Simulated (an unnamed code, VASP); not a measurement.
# Cross-check of SnTeSe between VASP and the unnamed code, part 2 of 2

Wanted: the spread between two codes on one cell, functional and k mesh. The cell is taken from a series of runs on this material, whose earlier steps may have relaxed, scaled, displaced or heated it; both programs get it as it stands.

VASP 6.6.1 and the unnamed code.

So far: The structure; VASP: zone-centre phonons, PBEsol.

### 3. The unnamed code: zone-centre phonons, PBEsol

Level of this step: the unnamed code beside VASP: Kohn-Sham DFT, plane waves, PBEsol (unnamed code).

The unnamed code runs on its default PAW (the set named soft_2) files.

The same cell, functional, mesh and smearing now go to the unnamed code, which takes its cutoff from its data sets.

The input, input.yaml:

```yaml
crystal:
  lattice:
    - [3.9113419003, 0.0, 0.0]
    - [-1.9556709502, 3.3873214486, 0.0]
    - [0.0, 0.0, 30.0]
  atoms:
    - { symbol: Sn, position: [0.0, 0.0, 0.3354427752], spin: 1.0 }
    - { symbol: Se, position: [0.3333333333, 0.6666666667, 0.3871623255] }
    - { symbol: Te, position: [0.6666666667, 0.3333333333, 0.2740615658] }
  periodic: [true, true, false]
kpoints:
  mp_grid: { grid: [12, 12, 1] }
hamiltonian:
  xc: pbesol
scf:
  occupations: { method: gaussian, width: 0.05 }
output:
  eigenvalues: true
  populations: true
magnetization:
  spin_polarized: true
phonons:
  method: dfpt
```

Command:

```bash
$ dft run input.yaml --threads 8 --pin off --max-ram 14336MiB --backend cpu --events-out ev --progress --plain --runs-dir out
```

Numbers of over 12 decimals in the logs are rounded to 6 here.

What it wrote:

```text
Engine: dft, aarch64-unknown-linux-gnu
Pseudopotentials: kind: paw
Pseudopotential: Sn, paw, valence charge 14, recommended cutoff 420 eV (normal), Sn.paw
Pseudopotential: Se, paw, valence charge 16, recommended cutoff 420 eV (normal), Se.paw
Pseudopotential: Te, paw, valence charge 16, recommended cutoff 420 eV (normal), Te.paw
Functional definition: PBEsol
  exchange = pbesol_x
  correlation = pbesol_c
Crystal: 3 atoms, lattice volume = 397.469 Å³
Basis set: ecut = 420 eV, 7853 PW (Γ), exchange–correlation on 54×54×432 points (8 copies of the dense FFT grid, shifted against one another)
Bands: 29, of which v1, the nominal top of the filled ones, is band 23 counted from 1 (22 counted from 0)
Symmetry: 6 space group operations
Space group: P3m1 (ITA 156), of the structure as read, at distance tolerance 7.4e-5 Å
Magnetic group: BNS 156.49 (UNI 1279), of the structure as read, at distance tolerance 7.4e-5 Å
k-points: 19 of 144 (time reversal used)
Non-local potential: Sn, projectors of the file, l = 0: 2, l = 1: 2, l = 2: 2, l = 3: 2
Non-local potential: Se, projectors of the file, l = 0: 2, l = 1: 2, l = 2: 3, l = 3: 1
Non-local potential: Te, projectors of the file, l = 0: 2, l = 1: 2, l = 2: 2, l = 3: 2
PAW form: soft (Blöchl's): semilocal exchange-correlation on the pseudo side does not see the compensation charge
PAW frozen core: Sn, regenerated for the run's functional, and the local potential with it (the file was generated under x = pbe(κ = 0.804, μ = 0.219515), c = pbe(β = 0.066725))
PAW frozen core: Se, regenerated for the run's functional, and the local potential with it (the file was generated under x = pbe(κ = 0.804, μ = 0.219515), c = pbe(β = 0.066725))
PAW frozen core: Te, regenerated for the run's functional, and the local potential with it (the file was generated under x = pbe(κ = 0.804, μ = 0.219515), c = pbe(β = 0.066725))
PAW one-centre angular grid: Sn, 590 points (default); XC on 64 Gauss nodes
PAW one-centre angular grid: Se, 590 points (default); XC on 64 Gauss nodes
PAW one-centre angular grid: Te, 590 points (default); XC on 64 Gauss nodes
Initial density: superposition of atomic densities (neutral atoms: chi_scale 0, normalization atom)
Starting moments: Σ|m| = 1 μB on 1 of 3 sites
Initial wavefunctions: pseudopotential atomic-orbital guess
Functional: x = pbesol(κ = 0.804, μ = 0.123457), c = pbesol(β = 0.046)
SCF 1 converged in 15 iterations: F = -18275.948050 eV  dr2 = 9.99e-11
  greatest PAW one-centre occupation: 1.000 electrons in one spin orbital (limit 2), on the Se atom at site 1 (counted from 0), in its partial waves of l = 2
Bands: 28, of which v1, the nominal top of the filled ones, is band 23 counted from 1 (22 counted from 0)
k-points: 43 of 144 (irreducible under 2 space group operations, time reversal used)
Initial density: read from a saved state, or passed on in memory by an earlier SCF of this step, an earlier step, the calling program or the single point that the run made first
Stability of the state it starts from, as read at its close in the collinear treatment: not read negative (Ritz values of 1 − χ₀K, real part plus size of imaginary part, from 0.72 to 0.82, by its mixing steps under the symmetry group of the SCF that read it); its run was given moments
iter 1 solved again at ethr=4.04e-6 eV; its pass at ethr=3.10e-3 eV (dr2=1.86e-3 eV) is discarded
SCF iter   1: F=—  HF=-18275.948008 eV  |F-HF|=—  |Δ(HF+E_count)|=         —  Δρ=1.02e-6 (↑1.02e-6 ↓1.02e-6)  dr2=2.02e-8  dr2_m=0.00e0  M=0.000 μB ∫|m|=0.000 μB  β_m=0.30  ethr=4.04e-6  ⟨swp⟩=4.2  Hψ=12033  notcnv=0
eigensolver tolerance schedule: the retry pair's looser diagonalisation over-reported the residual by 92107.45 of it (diagonalisation noise at an unbounded share of the residual, at the tolerance the schedule requests for it); recorded, not acted on — ethr = c·dr2/N_el stays at c = 1.0e-1
preconditioner: auto → Resta (q_TF=auto, 1.905 Å⁻¹)  ε∞=1.7  [insulator: Δε(μ)=0.147 eV  Ē_g=8.994 eV  σ=0.050 eV  W_gap=0.90  n_scr=48 (ndim 8)  ℏωp=7.5 eV  f_vac=0.758  D(μ)=0.75/eV (n_scr^D=4)  ε∞_Penn≈1.7  vacuum switching on, ρ_ref=5.9e-3 e/Å³]
spin=Collinear: Resta preconditioning applied to the charge; magnetization (m = ρ↑ − ρ↓) channel mixes plain (no charge-response kernel on spin).
SCF iter   2: F=—  HF=-18275.948050 eV  |F-HF|=—  |Δ(HF+E_count)|=   4.23e-5  Δρ=4.95e-7 (↑4.95e-7 ↓4.95e-7)  dr2=9.48e-9  dr2_m=0.00e0  M=0.000 μB ∫|m|=0.000 μB  β_m=0.24  ethr=4.39e-11  ⟨swp⟩=6.6  Hψ=4736  notcnv=0
SCF iter   3: F=—  HF=-18275.948050 eV  |F-HF|=—  |Δ(HF+E_count)|=   2.10e-9  Δρ=3.15e-7 (↑3.15e-7 ↓3.15e-7)  dr2=2.79e-9  dr2_m=0.00e0  M=0.000 μB ∫|m|=0.000 μB  β_m=0.25  ethr=2.06e-11  ⟨swp⟩=1.8  Hψ=1354  notcnv=0
SCF iter   4: F=—  HF=-18275.948050 eV  |F-HF|=—  |Δ(HF+E_count)|=  5.28e-10  Δρ=2.26e-7 (↑2.26e-7 ↓2.26e-7)  dr2=1.21e-9  dr2_m=0.00e0  M=0.000 μB ∫|m|=0.000 μB  β_m=0.24  ethr=6.07e-12  ⟨swp⟩=2.1  Hψ=1641  notcnv=0
SCF iter   5: F=—  HF=-18275.948050 eV  |F-HF|=—  |Δ(HF+E_count)|=  2.58e-10  Δρ=1.56e-7 (↑1.56e-7 ↓1.56e-7)  dr2=4.60e-10  dr2_m=0.00e0  M=0.000 μB ∫|m|=0.000 μB  β_m=0.62  ethr=2.64e-12  ⟨swp⟩=2.1  Hψ=1687  notcnv=0
SCF iter   6: F=—  HF=-18275.948050 eV  |F-HF|=—  |Δ(HF+E_count)|=  8.00e-11  Δρ=9.49e-8 (↑9.49e-8 ↓9.49e-8)  dr2=1.64e-10  dr2_m=0.00e0  M=0.000 μB ∫|m|=0.000 μB  β_m=0.58  ethr=1.00e-12  ⟨swp⟩=2.3  Hψ=1833  notcnv=0
SCF iter   7: F=—  HF=-18275.948050 eV  |F-HF|=—  |Δ(HF+E_count)|=  8.73e-11  Δρ=7.67e-8 (↑7.67e-8 ↓7.67e-8)  dr2=1.12e-10  dr2_m=0.00e0  M=0.000 μB ∫|m|=0.000 μB  β_m=0.79  ethr=1.00e-12  ⟨swp⟩=1.5  Hψ=1312  notcnv=0
SCF iter   8: F=—  HF=-18275.948050 eV  |F-HF|=—  |Δ(HF+E_count)|=  7.28e-12  Δρ=4.87e-8 (↑4.87e-8 ↓4.87e-8)  dr2=4.50e-11  dr2_m=0.00e0  M=0.000 μB ∫|m|=0.000 μB  β_m=0.74  ethr=1.00e-12  ⟨swp⟩=1.6  Hψ=1358  notcnv=0
SCF iter   9: F=—  HF=-18275.948050 eV  |F-HF|=—  |Δ(HF+E_count)|=  3.64e-11  Δρ=2.68e-8 (↑2.68e-8 ↓2.68e-8)  dr2=1.36e-11  dr2_m=0.00e0  M=0.000 μB ∫|m|=0.000 μB  β_m=0.83  ethr=1.00e-12  ⟨swp⟩=1.6  Hψ=1298  notcnv=0
SCF iter  10: F=-18275.948050 eV  HF=-18275.948050 eV  |F-HF|=2.91e-11  |Δ(HF+E_count)|=  5.09e-11  Δρ=2.48e-9 (↑2.48e-9 ↓2.48e-9)  dr2=1.33e-13  dr2_m=0.00e0  M=0.000 μB ∫|m|=0.000 μB  ethr=1.00e-12  ⟨swp⟩=11.0  Hψ=6835  notcnv=0
SCF 2 converged in 10 iterations: F = -18275.948050 eV  dr2 = 1.33e-13
DFPT response loops at Γ: preconditioner auto → none (partly filled bands, converged f_vac=0.758); β = 0.30; Broyden in place of MSR1
SCF converged after 10 iterations
Magnetization: 0.0000 μB (23.0000 up, 23.0000 down)
Absolute magnetization: 0.0000 μB (∫|ρ↑−ρ↓|)
Spin contamination: 0.0000 ħ² per cell (⟨S²⟩ above its minimum at these occupations)
Per-site moments (μB) at R_I (Å): [(0.0, 1.130201), (0.0, 1.130201), (0.0, 1.201956)]
Free energy (F): -18275.948050 eV
Harris-Foulkes:  -18275.948050 eV  (|F-HF|=2.91e-11)
Internal energy: -18275.947117 eV  (E = F + TS)
E sigma→0 (E₀):  -18275.947584 eV
Entropy (-TS):   -0.000933 eV (-0.311 meV/atom)
Fermi energy:    -5.168340 eV
--- Per-component energies (eV) ---
  E_band       = -1376.059723
  E_kinetic    = 486.822529
  E_local      = -88044.500436  (includes V_loc(G=0)·N_el)
  E_nonlocal   = -929.782150
  E_hartree    = 43965.908189
  E_xc         = -604.547257
  E_vxc        = -297.575382  (∫ρ·V_xc dr)
  E_paw        = -10521.280316  (= ΣΔE_a)
  E_vpaw       = -522.839876  (= ΣTr[D̂ρ^β])
  E_aug_tail   = -0.000795  (compensation charges beyond the density's cutoff)
  E_ewald      = 37369.765014
  E_core_change = 1.668105  (= ΣΔE_core)
  E_smearing   = -0.000933  (= −TS)
  E_closure    = 0.000000  (closes the sum)
  Σ components = -18275.948050   (vs F -18275.948050, Δ=0.00e0)
--- Band table (eV; the first three rows and the last of 86) ---
  k-point 0 ↑: bands = [... 19 lower, -6.3631, -6.3631, -5.0147, -5.0147, -4.4033, -2.3658, -1.5232, -1.5232, ... 1 higher]
  k-point 1 ↑: bands = [... 19 lower, -6.9021, -6.5062, -5.6069, -5.0683, -3.9845, -2.0652 (-2.0652°), -1.5378 (-1.5378°), -1.3600, ... 1 higher]
  k-point 2 ↑: bands = [... 19 lower, -6.9593, -6.8451, -6.5327, -5.2189, -3.7400, -2.1467, -0.9924 (-0.9923°), -0.8541, ... 1 higher]
  k-point 42 ↓: bands = [... 19 lower, -8.9875, -8.1478, -7.0225, -6.2247, -4.2000, -1.5823, -0.6744, -0.0816, ... 1 higher]
  ° read free of the cell's end (the report's vacuum.weakly_bound_levels)
--- Phonons (Γ-DFPT): 6 representative perturbations + reference, on 43 of 144 k-points (Σ response iterations 22) ---
  k mesh reduced under 2 symmetry operations, with k and −k counted as one. Each operation leaves every solved perturbation unchanged. A smaller set is not used because it would not reduce the number of displacements times k-points to solve
  ASR residual: 7.548e-5 → 0.000e0 eV/Å²; symmetrization residual: 9.570e-5 eV/Å²
  ASR residual per site (eV/Å²): 4.51e-5 7.55e-5 1.69e-5
  Γ frequencies (cm⁻¹): 0.00 0.00 0.00 84.70 84.70 128.48 128.48 144.51 220.75
  non-analytic LO–TO correction: not included (Born effective charges unavailable; polar crystals: no LO–TO splitting at Γ)
--- Löwdin populations: 3 sites ---
  site symbol       q [e]    m [muB]
     0     Sn     13.5749     0.0000
     1     Se     16.2333     0.0000
     2     Te     16.0606     0.0000
  spilling = 0.002853 (of n_electrons = 46.000000)
```

Elapsed: 1.8 min, on 8 threads of Arm Neoverse V2, shared host; peak memory 3.2 GiB.

### 4. Side by side

Known differences besides the potentials themselves: the unnamed code cuts the interaction across the vacuum, VASP repeats the sheet without a dipole correction; the data sets hold 46 valence electrons in the unnamed code (on its default PAW (the set named soft_2) files) and 26 in VASP; the cutoff is 420 eV in the unnamed code and 500 eV in VASP; the unnamed code makes its cores anew for this functional, VASP keeps those of its PBE data sets. Total energies have different zeros and are not compared.

Compared:

```
                  quantity  unnamed  VASP  difference
optical mode 1 to 2 (cm⁻¹)    84.7   84.9     -0.24 %
optical mode 3 to 4 (cm⁻¹)   128.5  129.3     -0.65 %
     optical mode 5 (cm⁻¹)   144.5  145.3     -0.55 %
     optical mode 6 (cm⁻¹)   220.8  221.5     -0.32 %
```

Modes are paired by rising frequency, not by their patterns, so a pair may set unlike modes beside each other; they are those without the splitting of longitudinal modes. Moments aren't recorded for both runs of this pair, so they may hold unlike magnetic states. Where the cell holds vacuum, a pressure given here is an average over it and none of the material.

### 5. Outcome

| Quantity | Value |
| --- | --- |
| r.m.s. difference of the optical zone-centre modes, each program's sorted by frequency (zone-centre phonons, PBEsol) | 0.66 cm⁻¹ |
| difference in optical mode 3 to 4 (zone-centre phonons, PBEsol) | -0.6 % |

In words: The r.m.s. difference of the optical zone-centre modes, each program's sorted by frequency is 0.66 cm⁻¹ (zone-centre phonons, PBEsol). The data sets hold unlike numbers of valence electrons (46 in the unnamed code and 26 in VASP), so part of the differences may come from the potentials. Among the rows given in per cent, the largest difference of the zone-centre phonons, PBEsol pair is in optical mode 3 to 4, -0.6 %. How closely two codes agree says nothing of how well the functional describes the real material.

[Lines on the potential files, build, host, timing and source positions are cut from VASP's logs without a mark.]

[Logs are printed without paths, hosts, clocks, repeated set-up lines and the standing remarks that a program may print on its own settings, such as how far it seeks lower states.]

[Hosts, paths, dates, database ids (printed as entryN), source tags and the programs' standing remarks are cut or masked in the printed files.]

[VASP runs that did not converge can be left out without a line of their own.]
